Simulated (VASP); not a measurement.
Calculation: r2SCAN meta-GGA, VASP's PBE PAW potentials (set 64) (plane waves; VASP).

Input for VASP

INCAR:
```
! general
SYSTEM  = CdS
PREC    = Accurate
ENCUT   = 480
LREAL   = .FALSE.
LASPH   = .TRUE.

! electronic loop
EDIFF   = 1E-7
NELM    = 100
ALGO    = Normal
LMAXMIX = 4
LMIXTAU = .TRUE.

! smearing
ISMEAR  = 0
SIGMA   = 0.05

! functional
METAGGA = R2SCAN

! ions
ISIF    = 2

! output
LWAVE   = .FALSE.
LCHARG  = .FALSE.
```

**KPOINTS**
```
K-points
0
gamma
 8 8 8
```

POSCAR:
```
CdS
1
    0.0000000000     2.9367531383     2.9367531383
    2.9367531383     0.0000000000     2.9367531383
    2.9367531383     2.9367531383     0.0000000000
Cd S
1 1
Direct
 -0.0170256054   0.0170256054   0.0170256054
  0.2500000000   0.2500000000   0.2500000000
```

POTCAR, in this order: Cd S (PBE.64 set). Program: vasp_std.

Q: Predict the energy per atom (σ→0), largest force, band gap (on the k-mesh).

A: 
energy per atom (σ→0): -14.830 eV/atom
band gap (on the k-mesh): 1.54 eV
largest force: 0.489 eV/Å

**OSZICAR**
```
...
DAV:  13    -0.296607016475E+02   -0.81616E-03   -0.11589E-03  2495   0.394E-01    0.313E-02
DAV:  14    -0.296608648823E+02   -0.16323E-03   -0.47699E-05  2820   0.641E-02    0.579E-03
DAV:  15    -0.296608875018E+02   -0.22620E-04   -0.11220E-05  2625   0.333E-02    0.491E-03
DAV:  16    -0.296608900199E+02   -0.25181E-05   -0.44278E-06  2560   0.218E-02    0.450E-03
DAV:  17    -0.296608912021E+02   -0.11822E-05   -0.67478E-07  2590   0.930E-03    0.276E-03
DAV:  18    -0.296608914478E+02   -0.24567E-06   -0.31942E-07  2535   0.758E-03    0.801E-04
DAV:  19    -0.296608914195E+02    0.28285E-07   -0.14181E-07  1815   0.373E-03
   1 F= -.29660891E+02 E0= -.29660891E+02  d E =-.268858E-11
```

The compound is CdS in the zinc blende structure, a metastable form; wurtzite is the usual one. This cell was strained or had an atom moved on purpose.
